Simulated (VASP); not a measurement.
Computed with rev-vdW-DF2, VASP's PBE PAW potentials (set 64) (plane waves; VASP).

VASP input:

### INCAR
```
SYSTEM  =  CdI2
PREC  =  Accurate; ENCUT  =  520; LREAL  =  .False.
LASPH  =  .True.; ICHARG  =  11
EDIFF  =  1E-7; NELM  =  100; ALGO  =  Normal
LMAXMIX  =  4
ISMEAR  =  0; SIGMA  =  0.05
GGA  =  MK; LUSE_VDW  =  .True.; AGGAC  =  0.0
PARAM1  =  0.1234568; PARAM2  =  0.7114; ZAB_VDW  =  -1.8867
LWAVE  =  .False.; LCHARG  =  .False.; LORBIT  =  11
```

**KPOINTS**
```
k-points along high-symmetry lines
10
Line-mode
Reciprocal
  0.000000   0.000000   0.000000 ! GAMMA
  0.500000  -0.000000   0.000000 ! M

  0.500000  -0.000000   0.000000 ! M
  0.333333   0.333333   0.000000 ! K

  0.333333   0.333333   0.000000 ! K
  0.000000   0.000000   0.000000 ! GAMMA

  0.000000   0.000000   0.000000 ! GAMMA
  0.000000   0.000000   0.500000 ! A

  0.000000   0.000000   0.500000 ! A
  0.500000  -0.000000   0.500000 ! L

  0.500000  -0.000000   0.500000 ! L
  0.333333   0.333333   0.500000 ! H

  0.333333   0.333333   0.500000 ! H
  0.000000   0.000000   0.500000 ! A

  0.500000  -0.000000   0.500000 ! L
  0.500000  -0.000000   0.000000 ! M

  0.333333   0.333333   0.500000 ! H
  0.333333   0.333333   0.000000 ! K
```

File POSCAR:
```
CdI2
1
    2.1345608763    -3.6971681835     0.0000000000
    2.1345608763     3.6971681835     0.0000000000
    0.0000000000     0.0000000000     6.9114092328
Cd I
1 2
Direct
  0.0000000000   0.0000000000   0.0000000000
  0.3333330000   0.6666670000   0.2506995738
  0.6666670000   0.3333330000   0.7493004262
```

POTCAR, in this order: Cd I (PBE.64 set). Program: vasp_std. Read from the step before: CHGCAR.

The resulting files:

**OSZICAR**
```
       N       E                     dE             d eps       ncg     rms          rms(c)
DAV:   1     0.168614475734E+03    0.16861E+03   -0.11704E+04  3060   0.130E+03
DAV:   2     0.100585479871E+02   -0.15856E+03   -0.15555E+03  3813   0.279E+02
DAV:   3     0.145856175764E+01   -0.86000E+01   -0.85862E+01  3532   0.664E+01
DAV:   4     0.133281919156E+01   -0.12574E+00   -0.12572E+00  4569   0.755E+00
DAV:   5     0.133211062177E+01   -0.70857E-03   -0.70856E-03  3840   0.521E-01
DAV:   6     0.133208926522E+01   -0.21357E-04   -0.21356E-04  4600   0.597E-02
DAV:   7     0.133208880109E+01   -0.46413E-06   -0.46429E-06  3867   0.495E-03
DAV:   8     0.133208877739E+01   -0.23704E-07   -0.23697E-07  3281   0.726E-04
   1 F= 0.13320888E+01 E0= 0.13320888E+01  d E =-.828869E-14
```

File OUTCAR:
```
 val. band max:        1.7421931580   @ k =   0.0000   0.0000   0.5000

 cond. band min:       3.9818288394   @ k =   0.5000   0.0000   0.3889



 k-point     1 :       0.0000    0.0000    0.0000
  band No.  band energies     occupation
      1     -10.3135      2.00000
      2      -9.6481      2.00000
      3      -5.8428      2.00000
      4      -5.8428      2.00000
      5      -5.7355      2.00000
      6      -5.6617      2.00000
      7      -5.6617      2.00000
      8      -1.9585      2.00000
      9       1.4688      2.00000
     10       1.4688      2.00000
     11       1.5947      2.00000
     12       1.5947      2.00000
     13       1.6173      2.00000
     14       4.0024      0.00000
     15       6.1731      0.00000
     16       8.0375      0.00000
     17       8.0375      0.00000

 k-point     2 :       0.0556    0.0000    0.0000
  band No.  band energies     occupation
      1     -10.2987      2.00000
      2      -9.6458      2.00000
      3      -5.8404      2.00000
      4      -5.8357      2.00000
      5      -5.7325      2.00000
      6      -5.6624      2.00000
      7      -5.6615      2.00000
      8      -1.9427      2.00000
      9       1.2470      2.00000
     10       1.3756      2.00000
     11       1.4991      2.00000
     12       1.6481      2.00000
     13       1.6610      2.00000
     14       4.1574      0.00000
     15       6.3044      0.00000
     16       7.8630      0.00000
     17       8.0806      0.00000

 k-point     3 :       0.1111    0.0000    0.0000
  band No.  band energies     occupation
      1     -10.2553      2.00000
      2      -9.6391      2.00000
      3      -5.8338      2.00000
      4      -5.8153      2.00000
      5      -5.7237      2.00000
      6      -5.6643      2.00000
      7      -5.6604      2.00000
      8      -1.8974      2.00000
      9       0.8078      2.00000
     10       1.2109      2.00000
     11       1.2536      2.00000
     12       1.6644      2.00000
...
```

The density is held fixed in this step, so its total energy and stress have no physical meaning. Unless said otherwise, spin-orbit coupling is left out, though it shifts the bands of the heavy elements here.

The compound is CdI2 in the 1T layered structure. It was relaxed first.
